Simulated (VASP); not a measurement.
Here is the system:

```xyz
63
Lattice="7.1466 0.0000 0.0000 0.0000 7.1466 0.0000 0.0000 0.0000 7.1466" Properties=species:S:1:pos:R:3 pbc="T T T"
C      3.5733     0.0000     0.0000
C      4.4562     0.8810     0.9431
C      5.3507     1.8139     0.0261
C      6.2342     2.6646     0.8785
C      5.3244     0.0474     1.8276
C      6.2592     0.8746     2.7188
C      0.0000     0.0000     0.0000
C      0.8933     0.8933     0.8933
C      1.7866     1.7866     0.0000
C      2.6355     2.6479     0.9360
C      3.6172     3.5947     0.0233
C      4.4628     4.5098     0.8839
C      5.3599     5.3599     0.0000
C      6.2532     6.2532     0.8933
C      1.7866     0.0000     1.7866
C      2.7082     0.9159     2.6424
C      3.6150     1.7754     1.7661
C      5.3716     3.5701     1.7621
C      6.2872     4.4344     2.6526
C      3.5893    -0.0021     3.5305
C      4.4304     0.8545     4.4644
C      5.3640     1.8325     3.5817
C      6.2559     2.7223     4.5086
C      5.3599     0.0000     5.3599
C      6.2532     0.8933     6.2532
C      0.0000     3.5733     0.0000
C      0.8933     4.4666     0.8933
C      1.7866     5.3599     0.0000
C      2.6800     6.2532     0.8933
C      0.0000     1.7866     1.7866
C      0.8933     2.6800     2.6800
C      1.7969     3.5658     1.7905
C      2.6786     4.4666     2.7218
C      3.5495     5.3148     1.7829
C      4.4666     6.2532     2.6800
C      0.0000     0.0000     3.5733
C      0.8933     0.8933     4.4666
C      1.7960     1.7747     3.5872
C      2.6802     2.6389     4.4463
C      4.4754     4.4182     4.4536
C      5.3140     5.3226     3.5411
C      6.2532     6.2532     4.4666
C      1.7866     0.0000     5.3599
C      2.6800     0.8933     6.2532
C      3.5691     1.8270     5.3694
C      4.4666     2.6800     6.2532
C      5.3417     3.5648     5.3738
C      6.2532     4.4666     6.2532
C      0.0000     5.3599     1.7866
C      0.8933     6.2532     2.6800
C      0.0000     3.5733     3.5733
C      0.8933     4.4666     4.4666
C      1.7866     5.3599     3.5733
C      2.6800     6.2532     4.4666
C      0.0000     1.7866     5.3599
C      0.8933     2.6800     6.2532
C      1.7866     3.5733     5.3599
C      2.6800     4.4666     6.2532
C      3.5733     5.3599     5.3599
C      4.4666     6.2532     6.2532
C      0.0000     5.3599     5.3599
C      0.8933     6.2532     6.2532
Sn     3.6062     3.5408     3.6138
```
Cell charge +1.

Computed with PBE GGA, VASP's PBE PAW potentials (set 64) (plane waves; VASP). Run with PREC = Normal, LREAL = Auto, ISYM = 0, NELECT = 251.0, EDIFF = 1E-5, 400 eV cut-off, 1×1×1 Γ-centred mesh, Gaussian smearing of 0.050 eV, potentials C Sn. Starting moments (MAGMOM): 63*0.0159. The cell's moment is fixed (NUPDOWN = 1).

At this cut-off the stress carries a Pulay error, which pulls relaxed volumes low. The cell is charged, with a uniform compensating background. The supercell is sampled at Γ alone, which is coarse: total energies, pressure and levels can be off, energies of defects by several tenths of an eV.

Q: The ions are relaxed. Which structure does the run end with?

A: 
```xyz
63
Lattice="7.1466 0.0000 0.0000 0.0000 7.1466 0.0000 0.0000 0.0000 7.1466" Properties=species:S:1:pos:R:3 pbc="T T T"
C      3.5618     7.1413     7.1450
C      4.4390     0.9131     0.9173
C      5.3397     1.8049     0.0253
C      6.2315     2.7054     0.9174
C      5.3396     0.0212     1.8094
C      6.2318     0.9130     2.7100
C      7.1356     0.0092     0.0133
C      0.8652     0.9045     0.9086
C      1.7535     1.7798     7.1397
C      2.6327     2.6767     0.8688
C      3.5675     3.5770     7.1453
C      4.4680     4.5114     0.8692
C      5.3650     5.3912     7.1398
C      6.2400     6.2795     0.9088
C      1.7537     7.1358     1.7841
C      2.6332     0.8653     2.6809
C      3.4287     1.6972     1.7005
C      5.4484     3.7161     1.7003
C      6.2795     4.5113     2.6810
C      3.5679     7.1417     3.5812
C      4.4681     0.8650     4.5159
C      5.4484     1.6970     3.7201
C      6.2801     2.6765     4.5161
C      5.3650     7.1357     5.3952
C      6.2403     0.9044     6.2837
C      0.0038     3.5834     7.1449
C      0.8701     4.4842     0.8767
C      1.7856     5.3593     7.1346
C      2.6607     6.2746     0.8769
C      7.1237     1.8049     1.8092
C      0.8749     2.6872     2.6909
C      1.7451     3.5875     1.7559
C      2.5772     4.5669     2.5513
C      3.5575     5.3993     1.7563
C      4.4576     6.2697     2.6911
C      0.0037     7.1413     3.5871
C      0.8703     0.8728     4.4883
C      1.7456     1.7528     3.5911
C      2.5771     2.5473     4.5719
C      4.5976     4.5671     4.5718
C      5.3924     5.3994     3.5913
C      6.2718     6.2746     4.4882
C      1.7858     7.1308     5.3630
C      2.6606     0.8728     6.2786
C      3.5576     1.7526     5.4032
C      4.4579     2.6871     6.2740
C      5.3928     3.5874     5.4036
C      6.2721     4.4841     6.2788
C      0.0091     5.3912     1.7839
C      0.8752     6.2694     2.6855
C      0.0034     3.5770     3.5813
C      0.9020     4.4587     4.4626
C      1.7939     5.3510     3.5618
C      2.6863     6.2428     4.4625
C      0.0093     1.7799     5.3953
C      0.8753     2.6809     6.2738
C      1.7941     3.5582     5.3548
C      2.6861     4.4588     6.2470
C      3.5869     5.3510     5.3549
C      4.4636     6.2692     6.2736
C      0.0142     5.3594     5.3632
C      0.8903     6.2546     6.2586
Sn     4.0127     3.1319     3.1360
```
Cell charge +1. The cell ends with 1.00 μB, on the first 30 sites 0.01 0.00 0.00 0.00 0.00 0.00 0.00 0.00 0.01 0.00 0.00 0.00 0.01 0.00 0.01 0.00 0.08 0.07 0.00 0.00 0.00 0.08 0.00 0.01 0.00 0.01 0.01 0.00 0.01 0.00 μB.

Q: How much energy does the relaxation gain?

A: The energy (σ→0) changes by -339.6 meV/atom, in 22 ionic steps.

```json
[
 {"step": "1", "E(σ→0) (eV)": "-542.5739", "max force (eV/Å)": "39.262", "pressure (GPa)": "17.83", "volume (Å³)": "365.00"},
 {"step": "2", "E(σ→0) (eV)": "-488.1804", "max force (eV/Å)": "61.507", "pressure (GPa)": "41.45", "volume (Å³)": "365.00"},
 {"step": "3", "E(σ→0) (eV)": "-537.4799", "max force (eV/Å)": "18.131", "pressure (GPa)": "15.27", "volume (Å³)": "365.00"},
 {"step": "4", "E(σ→0) (eV)": "-553.1235", "max force (eV/Å)": "11.255", "pressure (GPa)": "7.79", "volume (Å³)": "365.00"},
 {"step": "5", "E(σ→0) (eV)": "-560.0628", "max force (eV/Å)": "7.260", "pressure (GPa)": "4.35", "volume (Å³)": "365.00"},
 {"step": "6", "E(σ→0) (eV)": "-560.2637", "max force (eV/Å)": "8.036", "pressure (GPa)": "4.89", "volume (Å³)": "365.00"},
 {"step": "7", "E(σ→0) (eV)": "-560.4043", "max force (eV/Å)": "6.417", "pressure (GPa)": "4.50", "volume (Å³)": "365.00"},
 {"step": "8", "E(σ→0) (eV)": "-561.1843", "max force (eV/Å)": "5.325", "pressure (GPa)": "5.12", "volume (Å³)": "365.00"},
 {"step": "9", "E(σ→0) (eV)": "-562.6851", "max force (eV/Å)": "2.786", "pressure (GPa)": "3.88", "volume (Å³)": "365.00"},
 {"step": "10", "E(σ→0) (eV)": "-563.5109", "max force (eV/Å)": "1.751", "pressure (GPa)": "3.91", "volume (Å³)": "365.00"},
 {"step": "11", "E(σ→0) (eV)": "-563.5333", "max force (eV/Å)": "1.754", "pressure (GPa)": "3.86", "volume (Å³)": "365.00"},
 {"step": "12", "E(σ→0) (eV)": "-563.8478", "max force (eV/Å)": "0.765", "pressure (GPa)": "3.80", "volume (Å³)": "365.00"},
 {"step": "13", "E(σ→0) (eV)": "-563.8560", "max force (eV/Å)": "0.653", "pressure (GPa)": "3.78", "volume (Å³)": "365.00"},
 {"step": "14", "E(σ→0) (eV)": "-563.9380", "max force (eV/Å)": "0.402", "pressure (GPa)": "3.84", "volume (Å³)": "365.00"},
 {"step": "15", "E(σ→0) (eV)": "-563.9456", "max force (eV/Å)": "0.294", "pressure (GPa)": "3.81", "volume (Å³)": "365.00"},
 {"step": "16", "E(σ→0) (eV)": "-563.9596", "max force (eV/Å)": "0.209", "pressure (GPa)": "3.78", "volume (Å³)": "365.00"},
 {"step": "17", "E(σ→0) (eV)": "-563.9623", "max force (eV/Å)": "0.168", "pressure (GPa)": "3.79", "volume (Å³)": "365.00"},
 {"step": "18", "E(σ→0) (eV)": "-563.9659", "max force (eV/Å)": "0.065", "pressure (GPa)": "3.80", "volume (Å³)": "365.00"},
 {"step": "19", "E(σ→0) (eV)": "-563.9660", "max force (eV/Å)": "0.055", "pressure (GPa)": "3.80", "volume (Å³)": "365.00"},
 {"step": "20", "E(σ→0) (eV)": "-563.9665", "max force (eV/Å)": "0.038", "pressure (GPa)": "3.80", "volume (Å³)": "365.00"},
 {"step": "21", "E(σ→0) (eV)": "-563.9665", "max force (eV/Å)": "0.040", "pressure (GPa)": "3.79", "volume (Å³)": "365.00"},
 {"step": "22", "E(σ→0) (eV)": "-563.9667", "max force (eV/Å)": "0.012", "pressure (GPa)": "3.80", "volume (Å³)": "365.00"}
]
```

The cell is a supercell with a defect, built from C (diamond): Sn_C-vac_C, charge +1. In the relaxed cell two nearly degenerate spin-up levels share one electron through the smearing, which can suppress a Jahn–Teller distortion, so the true minimum may be slightly less symmetric.
